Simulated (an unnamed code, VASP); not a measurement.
## NbN (NbN strained to the junction's net) in two plane-wave programs

Wanted: the spread between two codes on one cell, functional and k mesh. The cell is generated by rule, not measured, and may not be a known phase. The structure shown is the end of the unnamed-code relaxation below.

Method: plane waves, with VASP 6.6.1 beside it; PBE, in the unnamed code.

## Step 1: Set-up

The structure is trigonal, space group R-3m (No. 166). Conventional cell: a = 3.150 Å, b = 3.150 Å, c = 7.590 Å, α = 90.00°, β = 90.00°, γ = 120.00°. Nearest to Nb lie 6 N at 2.22 Å. Nearest to N lie 6 Nb at 2.22 Å. Farther neighbours and most contacts between anions are not listed.

Structure file:

```
Nb N
1.0
     3.15000    0.00000    0.00000
    -1.57500    2.72798    0.00000
     0.00000    0.00000    7.58984
Nb N
3 3
Direct
  0.00000 0.00000 0.00000
  0.66667 0.33333 0.33333
  0.33333 0.66667 0.66667
  0.33333 0.66667 0.16667
  0.00000 0.00000 0.50000
  0.66667 0.33333 0.83333
```

## Step 2: unnamed code: relaxation, PBE

The unnamed code runs on its default PAW (the set named soft_2) files.

This run makes the geometry at which the two programs are then compared.

The input, input.yaml:

```yaml
crystal:
  lattice:
    - [3.15, 0.0, 0.0]
    - [-1.575, 2.7279800219, 0.0]
    - [0.0, 0.0, 7.6135048852]
  atoms:
    - { symbol: Nb, position: [0.0, 0.0, 0.0] }
    - { symbol: "N", position: [0.3333333333, 0.6666666667, 0.1666666667] }
    - { symbol: Nb, position: [0.6666666667, 0.3333333333, 0.3333333333] }
    - { symbol: "N", position: [0.0, 0.0, 0.5] }
    - { symbol: Nb, position: [0.3333333333, 0.6666666667, 0.6666666667] }
    - { symbol: "N", position: [0.6666666667, 0.3333333333, 0.8333333333] }
kpoints:
  mp_grid: { grid: [12, 12, 4] }
scf:
  occupations: { method: fermi_dirac, width: 0.1 }
  max_iter: 150
hamiltonian:
  xc: pbe
relax:
  f_tol: 0.01
  max_steps: 40
  cell: { fix: [a, b, angles] }
```

The run is started by

```bash
$ dft run input.yaml --threads 4 --pin off --max-ram 12288MiB --backend cpu --events-out ev --progress --plain --runs-dir out
```

Numbers of over 12 decimals in the logs are rounded to 6 here.

The log of the run:

```text
Engine: dft, aarch64-unknown-linux-gnu
Pseudopotentials: kind: paw
Pseudopotential: Nb, paw, valence charge 13, recommended cutoff 420 eV (normal), Nb.paw
Pseudopotential: N, paw, valence charge 5, recommended cutoff 420 eV (normal), N.paw
Functional definition: PBE
  parameter kappa = 0.804
  parameter beta = 0.066725
  exchange = pbe_x(kappa = kappa, mu = beta*pi^2/3)
  correlation = pbe_c(beta = beta)
Crystal: 6 atoms, lattice volume = 65.424 Å³
Basis set: ecut = 420 eV, 1261 PW (Γ), exchange–correlation on 48×48×108 points (8 copies of the dense FFT grid, shifted against one another)
Bands: 33, of which v1, the nominal top of the filled ones, is band 27 counted from 1 (26 counted from 0)
Symmetry: 36 space group operations
Space group: R-3m (ITA 166), of the structure as read, at distance tolerance 4.0e-5 Å
k-points: 69 of 576
Non-local potential: Nb, projectors of the file, l = 0: 3, l = 1: 2, l = 2: 2, l = 3: 1
Non-local potential: N, projectors of the file, l = 0: 2, l = 1: 2, l = 2: 1
PAW form: soft (Blöchl's): semilocal exchange-correlation on the pseudo side does not see the compensation charge
PAW one-centre angular grid: Nb, 590 points (default); XC on 64 Gauss nodes
PAW one-centre angular grid: N, 110 points (default); XC on 64 Gauss nodes
Initial density: superposition of atomic densities (neutral atoms: chi_scale 0, normalization atom), corrected by the library's trained network
Initial wavefunctions: pseudopotential atomic-orbital guess
Functional: x = pbe(κ = 0.804, μ = 0.219515), c = pbe(β = 0.066725)
SCF iter   1: F=—  HF=-14814.673074 eV  |F-HF|=—  |Δ(HF+E_count)|=         —  Δρ=2.01e-3  dr2=1.04e-3  ethr=1.77e-3  ⟨swp⟩=5.3  Hψ=20063  notcnv=0  defer=13
automatic band count: the SCF goes on with 39 bands, as 33 were too few: the levels above may hold too much charge
preconditioner: auto → Kerker (q_TF=auto, 2.642 Å⁻¹)  [metal: Δε(μ)=0.015 eV  Ē_g=9.911 eV  σ=0.100 eV  W_gap=0.04  n_scr=24 (ndim 8)  ℏωp=25.1 eV  f_vac=0.000  D(μ)=2.92/eV (n_scr^D=36)]
SCF iter   2: F=—  HF=-14814.672637 eV  |F-HF|=—  |Δ(HF+E_count)|=   4.37e-4  Δρ=1.27e-3  dr2=5.44e-4  ethr=1.93e-6  ⟨swp⟩=2.0  Hψ=4669  notcnv=0  defer=10
SCF iter   3: F=—  HF=-14814.672880 eV  |F-HF|=—  |Δ(HF+E_count)|=   2.43e-4  Δρ=2.69e-4  dr2=4.30e-5  ethr=1.01e-6  ⟨swp⟩=2.0  Hψ=3485  notcnv=0  defer=10
SCF iter   4: F=—  HF=-14814.672910 eV  |F-HF|=—  |Δ(HF+E_count)|=   3.03e-5  Δρ=1.16e-4  dr2=8.41e-6  ethr=7.96e-8  ⟨swp⟩=1.9  Hψ=2958  notcnv=0  defer=10
SCF iter   5: F=—  HF=-14814.672910 eV  |F-HF|=—  |Δ(HF+E_count)|=   3.12e-7  Δρ=1.51e-5  dr2=1.03e-7  ethr=1.56e-8  ⟨swp⟩=2.0  Hψ=3347  notcnv=0  defer=10
SCF iter   6: F=-14814.672910 eV  HF=-14814.672910 eV  |F-HF|=9.06e-10  |Δ(HF+E_count)|=   3.25e-8  Δρ=2.16e-6  dr2=1.40e-9  ethr=1.85e-10  ⟨swp⟩=4.0  Hψ=7274  notcnv=0
SCF 1 converged in 6 iterations: F = -14814.672910 eV  dr2 = 1.40e-9
  greatest PAW one-centre occupation: 0.998 electrons in one spin orbital (limit 2), on the Nb atom at site 4 (counted from 0), in its partial waves of l = 0
relax step   1: F+E_penalty+E_count = -14814.67291001 eV  Δ(F+E_penalty+E_count) = +0.000e0 eV  max|allowed force component| = 1.402e-26 eV/Å  Δτ_max = 0.0000 Å  P = -2.642 GPa  Ω = 65.424 Å³  fix = [a, b, alpha, beta, gamma]  reactions: a -3.290, b -3.290 GPa  (6 SCF iters, dr2 threshold 1.00e-7 eV, accepted)
[...]
relax step   2: F+E_penalty+E_count = -14814.67435829 eV  Δ(F+E_penalty+E_count) = -1.448e-3 eV  max|allowed force component| = 5.261e-27 eV/Å  Δτ_max = 0.0000 Å  P = -1.237 GPa  Ω = 65.120 Å³  energy of the carried Pulay correction = +7.954e-4 eV  fix = [a, b, alpha, beta, gamma]  reactions: a -2.189, b -2.189 GPa  (6 SCF iters, dr2 threshold 6.00e-7 eV, accepted)
[...]
relax step   3: F+E_penalty+E_count = -14814.67430268 eV  Δ(F+E_penalty+E_count) = +5.561e-5 eV  max|allowed force component| = 7.278e-28 eV/Å  Δτ_max = 0.0000 Å  P = -1.707 GPa  Ω = 65.221 Å³  energy of the carried Pulay correction = +5.311e-4 eV  fix = [a, b, alpha, beta, gamma]  reactions: a -2.557, b -2.557 GPa  (6 SCF iters, dr2 threshold 6.00e-7 eV, accepted)
[...]
relax step   4: F+E_penalty+E_count = -14814.67381392 eV  Δ(F+E_penalty+E_count) = +4.888e-4 eV  max|allowed force component| = 1.095e-28 eV/Å  Δτ_max = 0.0000 Å  P = -1.719 GPa  Ω = 65.221 Å³  fix = [a, b, alpha, beta, gamma]  reactions: a -2.564, b -2.564 GPa  stress off target by 2.84e-2 GPa on what of the cell is left free  SCF on the basis re-selected at this cell (its energy is not comparable with the rows above)  (8 SCF iters)
basis re-selected at this cell: Δ(F+E_penalty+E_count) = +4.888e-4 eV, ΔP = -0.012 GPa vs the last step (what re-selecting the basis moved, of the pressure what is left beyond the Pulay correction that the steps carried, after the strain that the cell walked since its last selection, with what the two solves' SCF thresholds leave and, on support functions, any second-order correction that the steps lacked; it is no m [...]
SCF converged after 8 iterations
Free energy (F): -14814.673814 eV
Harris-Foulkes:  -14814.673814 eV  (|F-HF|=3.64e-12)
Internal energy: -14814.577316 eV  (E = F + TS)
E sigma→0 (E₀):  -14814.625565 eV
Entropy (-TS):   -0.096498 eV (-16.083 meV/atom)
Fermi energy:    20.020357 eV
--- Per-component energies (eV) ---
  E_band       = -57.255969
  E_kinetic    = 1581.049396
  E_local      = -2219.152432  (includes V_loc(G=0)·N_el)
  E_nonlocal   = 491.112919
  E_hartree    = 669.726597
  E_xc         = -710.359646
  E_vxc        = -873.046912  (∫ρ·V_xc dr)
  E_paw        = -9599.861972  (= ΣΔE_a)
  E_vpaw       = -376.672418  (= ΣTr[D̂ρ^β])
  E_aug_tail   = 0.000285  (compensation charges beyond the density's cutoff)
  E_ewald      = -5027.092463
  E_smearing   = -0.096498  (= −TS)
  E_closure    = -0.000000  (closes the sum)
  Σ components = -14814.673814   (vs F -14814.673814, Δ=0.00e0)
--- Forces (eV/Å), atoms counted from 1 ---
  atom   1  Nb     0.00000000     0.00000000     0.00000000
  atom   2  N      0.00000000     0.00000000    -0.00000000
  atom   3  Nb     0.00000000     0.00000000     0.00000000
  atom   4  N      0.00000000     0.00000000    -0.00000000
  atom   5  Nb     0.00000000    -0.00000000     0.00000000
  atom   6  N     -0.00000000     0.00000000    -0.00000000
  max |Σ_I F_I| component: 1.51e-28 eV/Å
--- Stress (GPa, compression-positive) ---
       -2.564217      -0.000000       0.000000
        0.000000      -2.564217       0.000000
        0.000000       0.000000      -0.028416
  P = ⅓ Tr σ = -1.7190 GPa (-17.190 kbar)
--- Relaxed structure (3 steps of the walk, 3 accepted, 1 SCFs on fresh bases) ---
  F+E_penalty+E_count = -14814.67381392 eV   max|allowed force component| = 1.095e-28 eV/Å   (the final SCF, on the basis selected at the relaxed cell)
  cell:  # Å, volume = 65.2205 Å³
    - [3.150000, 0, 0]
    - [-1.575000, 2.727980, 0]
    - [0, 0, 7.589838]
  atoms:
    - { symbol: Nb, position: [0, 0, 0] }
    - { symbol: N, position: [0.333333, 0.666667, 0.166667] }
    - { symbol: Nb, position: [0.666667, 0.333333, 0.333333] }
    - { symbol: N, position: [0, 0, 0.5] }
    - { symbol: Nb, position: [0.333333, 0.666667, 0.666667] }
    - { symbol: N, position: [0.666667, 0.333333, 0.833333] }
```

It took 8.2 s on 4 threads of Arm Neoverse V1, shared host; peak memory 0.47 GiB.

## Step 3: VASP: single point, PBE

The same cell, functional, mesh and smearing now go to VASP, with its own data sets.

Lines of VASP's logs that name or quote its potential files are left out.

The input, INCAR:

```
  PREC = Accurate
  ENCUT = 520
  EDIFF = 1E-7
  ISMEAR = -1
  SIGMA = 0.1
  LREAL = False
  LASPH = True
  NELM = 60
  ALGO = Normal
  ISIF = 2
  LWAVE = False
  LCHARG = False
  GGA = PE
  NBANDS = 36
```

The input, POSCAR:

```
NbN
1.0
    3.1500000000      0.0000000000      0.0000000000
   -1.5750000000      2.7279800219      0.0000000000
    0.0000000000      0.0000000000      7.5898375786
Nb N
3 3
Direct
    0.0000000000      0.0000000000      0.0000000000
    0.6666666667      0.3333333333      0.3333333333
    0.3333333333      0.6666666667      0.6666666667
    0.3333333333      0.6666666667      0.1666666667
    0.0000000000      0.0000000000      0.5000000000
    0.6666666667      0.3333333333      0.8333333333
```

The input, KPOINTS:

```
Automatic mesh
0
Gamma
  12 12 4
```

Potentials, in the order of the species: Nb_sv and N (PBE family, release 64).

The run is started by

```bash
$ mpirun -np 1 vasp_std > vasp.out
```

The log of the run:

```text
[banner, memory and clock lines left out]
POSCAR found type information on POSCAR NbN
 POSCAR found :  2 types and       6 ions
 LDA part: xc-table for (Slater+PW92), standard interpolation
 POSCAR, INCAR and KPOINTS ok, starting setup
 FFT: planning ... GRIDC
 FFT: planning ... GRID_SOFT
 FFT: planning ... GRID
 WAVECAR not read
 entering main loop
N       E                     dE             d eps       ncg     rms          rms(c)
DAV:   1     0.656303393252E+03    0.65630E+03   -0.29890E+04  4968   0.159E+03
DAV:   2    -0.155561350528E+02   -0.67186E+03   -0.65514E+03  5816   0.630E+02
DAV:   3    -0.688517908881E+02   -0.53296E+02   -0.52287E+02  8616   0.146E+02
DAV:   4    -0.719406125769E+02   -0.30888E+01   -0.30559E+01  8496   0.282E+01
DAV:   5    -0.720390892386E+02   -0.98477E-01   -0.97791E-01  8000   0.532E+00    0.216E+01
DAV:   6    -0.619328053720E+02    0.10106E+02   -0.61601E+01  7552   0.414E+01    0.761E+00
DAV:   7    -0.616817661436E+02    0.25104E+00   -0.48078E+00  8876   0.121E+01    0.458E+00
DAV:   8    -0.616498064595E+02    0.31960E-01   -0.36689E-01  6856   0.346E+00    0.116E+00
DAV:   9    -0.616482580523E+02    0.15484E-02   -0.58789E-02  9468   0.167E+00    0.554E-01
DAV:  10    -0.616488781102E+02   -0.62006E-03   -0.96591E-03  7392   0.763E-01    0.185E-01
DAV:  11    -0.616487243362E+02    0.15377E-03   -0.14301E-03  7628   0.309E-01    0.696E-02
DAV:  12    -0.616487215449E+02    0.27914E-05   -0.49976E-05  8168   0.470E-02    0.295E-02
DAV:  13    -0.616487199827E+02    0.15622E-05   -0.36029E-06  7844   0.134E-02    0.491E-03
DAV:  14    -0.616487200946E+02   -0.11186E-06   -0.24553E-07  5836   0.282E-03    0.136E-03
DAV:  15    -0.616487199924E+02    0.10217E-06   -0.32471E-08  4432   0.162E-03    0.272E-04
DAV:  16    -0.616487200050E+02   -0.12639E-07   -0.11569E-08  4168   0.979E-04
   1 F= -.61648720E+02 E0= -.61600440E+02  d E =-.965598E-01
```

OUTCAR, selected parts (step 3):

```text
 ion  position               nearest neighbor table
   1  0.000  0.000  0.000-   4 2.22   6 2.22   4 2.22   6 2.22   6 2.22   4 2.22
   2  0.667  0.333  0.333-   4 2.22   4 2.22   5 2.22   4 2.22   5 2.22   5 2.22
   3  0.333  0.667  0.667-   6 2.22   6 2.22   5 2.22   6 2.22   5 2.22   5 2.22
   4  0.333  0.667  0.167-   2 2.22   2 2.22   1 2.22   2 2.22   1 2.22   1 2.22
   5  0.000  0.000  0.500-   2 2.22   3 2.22   3 2.22   2 2.22   2 2.22   3 2.22
   6  0.667  0.333  0.833-   3 2.22   3 2.22   1 2.22   3 2.22   1 2.22   1 2.22

   3 primitive cells build up your supercell.

   3 primitive cells build up your supercell.

----------------------------------------------------------------------------------------

  volume of cell :      21.7402

  direct lattice vectors                    reciprocal lattice vectors
    -1.575000000 -0.909326674 -2.529945860    -0.317460317 -0.183285800 -0.131755125
    -0.000000000  1.818653348 -2.529945859    -0.000000000  0.366571599 -0.131755125
     1.575000000 -0.909326674 -2.529945859     0.317460318 -0.183285800 -0.131755125

 Following reciprocal coordinates:
            Coordinates               Weight
  0.000000  0.000000  0.000000      1.000000
  0.083333  0.000000  0.000000      6.000000
  0.166667  0.000000  0.000000      6.000000
  0.250000  0.000000  0.000000      6.000000
  0.333333  0.000000  0.000000      6.000000
  0.416667 -0.000000  0.000000      6.000000
  0.500000  0.000000  0.000000      3.000000
  0.083333  0.083333  0.000000      6.000000
[...]
7     -19.0780      2.00000
      8     -19.0780      2.00000
      9     -19.0780      2.00000
     10     -18.6766      2.00000
     11     -18.6766      2.00000
     12     -18.6766      2.00000
     13      -2.2952      2.00000
     14      -2.2952      2.00000
     15      -2.2952      2.00000
     16       6.2271      2.00000
     17       6.2271      2.00000
     18       6.2271      2.00000
     19       7.5831      2.00000
     20       7.5831      2.00000
     21       7.5831      2.00000
     22       7.6160      2.00000
     23       7.6160      2.00000
     24       7.6160      2.00000
     25      12.8633      1.99849
     26      12.8633      1.99849
     27      12.8633      1.99849
     28      15.0046      0.00000
     29      15.0046      0.00000
     30      15.0046      0.00000
     31      15.3142      0.00000
     32      15.3142      0.00000
     33      15.3142      0.00000
     34      17.1954      0.00000
     35      17.1954      0.00000
     36      17.1954      0.00000

 k-point    20 :       0.0000    0.0000    0.2500
  band No.  band energies     occupation
      1     -42.8220      2.00000
      2     -42.7665      2.00000
      3     -42.7103      2.00000
      4     -19.4125      2.00000
      5     -18.9994      2.00000
      6     -18.6054      2.00000
      7     -18.6054      2.00000
      8     -18.5646      2.00000
      9     -18.5646      2.00000
     10     -18.5563      2.00000
     11     -18.5233      2.00000
     12     -18.5233      2.00000
     13      -3.7181      2.00000
     14      -2.7391      2.00000
     15      -1.6148      2.00000
     16       4.9455      2.00000
     17       6.7539      2.00000
     18       6.7539      2.00000
     19       6.9702      2.00000
     20       7.8487      2.00000
     21       7.8487      2.00000
     22       9.6662      2.00000
     23       9.7242      2.00000
     24       9.7242      2.00000
     25      11.8074      2.00000
     26      11.8074      2.00000
     27      12.1160      2.00000
     28      13.0958      1.98468
     29      13.0958      1.98468
     30      13.1032      1.98351
     31      14.1351      0.00791
     32      14.1351      0.00791
     33      14.7653      0.00001
     34      14.7653      0.00001
     35      14.9097      0.00000
     36      17.0976      0.00000

 k-point    21 :       0.0833    0.0000    0.2500
  band No.  band energies     occupation
      1     -42.8153      2.00000
      2     -42.7614      2.00000
      3     -42.7071      2.00000
      4     -19.3911      2.00000
      5     -19.0035      2.00000
      6     -18.6592      2.00000
      7     -18.6253      2.00000
      8     -18.6030      2.00000
      9     -18.6017      2.00000
     10     -18.5707      2.00000
     11     -18.5259      2.00000
     12     -18.5189      2.00000
     13      -3.5982      2.00000
     14      -2.7116      2.00000
     15      -1.6900      2.00000
     16       5.0555      2.00000
     17       6.6867      2.00000
     18       6.7322      2.00000
     19       6.9771      2.00000
     20       7.8725      2.00000
     21       8.1726      2.00000
     22       9.0437      2.00000
     23       9.2320      2.00000
     24       9.7060      2.00000
     25      11.7808      2.00000
     26      12.0803      2.00000
     27      12.1750      2.00000
     28      12.4111      1.99998
     29      13.6874      0.51777
     30      13.8253      0.16170
     31      14.0733      0.01462
     32      14.3974      0.00058
     33      14.4971      0.00021
     34      14.9459      0.00000
     35      15.3495      0.00000
     36      16.3420      0.00000

 k-point    22 :       0.0000    0.0833    0.2500
  band No.  band energies     occupation
      1     -42.8152      2.00000
      2     -42.7616      2.00000
      3     -42.7070      2.00000
      4     -19.3921      2.00000
      5     -19.0055      2.00000
      6     -18.6317      2.00000
      7     -18.6298      2.00000
      8     -18.6219      2.00000
      9     -18.5978      2.00000
     10     -18.5477      2.00000
     11     -18.5461      2.00000
     12     -18.5269      2.00000
     13      -3.6055      2.00000
     14      -2.6896      2.00000
     15      -1.7078      2.00000
     16       5.0854      2.00000
     17       6.7718      2.00000
     18       6.7842      2.00000
     19       6.9517      2.00000
     20       7.5822      2.00000
     21       8.1984      2.00000
     22       8.6892      2.00000
     23       9.7529      2.00000
     24       9.8203      2.00000
     25      11.2988      2.00000
     26      12.4684      1.99997
     27      12.6194      1.99987
     28      12.7626      1.99945
     29      12.9221      1.99729
     30      13.6924      0.49879
     31      13.8363      0.14611
     32      14.0403      0.02028
     33      14.8813      0.00000
     34      15.0794      0.00000
     35      15.3587      0.00000
     36      16.0983      0.00000

 [... further k-points ...]

------------------------ aborting loop because EDIFF is reached ----------------------------------------

  FORCE on cell =-STRESS in cart. coord.  units (eV):
  Direction    XX          YY          ZZ          XY          YZ          ZX
  --------------------------------------------------------------------------------------
  augment    66.34270    66.34273    66.57973     0.00003    -0.00000     0.00000
  -------------------------------------------------------------------------------------
  Total       -1.2656325     -1.2656325     -0.2274615      0.0000000      0.0000000      0.0000000
  in kB      -31.0909499    -31.0909499     -5.5877160      0.0000000      0.0000000      0.0000000
  external PRESSURE =     -22.5898719 kB  Pullay stress =       0.0000000 kB

 VOLUME and BASIS-vectors are now :
 -----------------------------------------------------------------------------
  energy-cutoff  :      520.00
  volume of cell :       65.22
      direct lattice vectors                 reciprocal lattice vectors
     3.150000000  0.000000000  0.000000000     0.317460317  0.183285800  0.000000000
    -1.575000000  2.727980022  0.000000000     0.000000000  0.366571599  0.000000000
     0.000000000  0.000000000  7.589837579     0.000000000  0.000000000  0.131755125

 POSITION                                       TOTAL-FORCE (eV/Angst)
 -----------------------------------------------------------------------------------
      0.00000      0.00000      0.00000         0.000000     -0.000000      0.000000
      1.57500      0.90933      2.52995         0.000000      0.000000      0.000000
     -0.00000      1.81865      5.05989        -0.000000     -0.000000      0.000000
     -0.00000      1.81865      1.26497        -0.000000     -0.000000      0.000000
      0.00000      0.00000      3.79492        -0.000000     -0.000000      0.000000
      1.57500      0.90933      6.32486         0.000000     -0.000000     -0.000000
 -----------------------------------------------------------------------------------
    total drift:                                0.000000      0.000000     -0.000000

  FREE ENERGIE OF THE ION-ELECTRON SYSTEM (eV)
  ---------------------------------------------------
  free  energy   TOTEN  =       -61.6487200050 eV

  energy  without entropy=      -61.5521602276  energy(sigma->0) =      -61.60044012

[... 2 further parts left out ...]
```

The run ends at a pressure of -2.26 GPa.

## Step 4: Differences

Known differences besides the potentials themselves: the cutoff is 420 eV in the unnamed code and 520 eV in VASP; the unnamed code's pressure holds a Pulay correction, VASP's none. Total energies have different zeros and are not compared.

Both answers:

| quantity | unnamed code | VASP | difference |
| --- | --- | --- | --- |
| pressure (GPa) | -1.72 | -2.26 | +0.54 |

## Step 5: Outcome

```json
{
  "difference in pressure (single point, PBE)": "0.54 GPa"
}
```

In words: The difference in pressure is 0.54 GPa (single point, PBE), within the 1 GPa picked in this series as the mark of a large difference. 1 further pair of this series is not shown here. How closely two codes agree says nothing of how well the functional describes the real material.

[Lines on the potential files, build, host, timing and source positions are cut from VASP's logs without a mark.]

[Logs are printed without paths, hosts, clocks, repeated set-up lines and the standing remarks that a program may print on its own settings, such as how far it seeks lower states.]

[Hosts, paths, dates, database ids (printed as entryN), source tags and the programs' standing remarks are cut or masked in the printed files.]

[VASP runs that did not converge can be left out without a line of their own.]
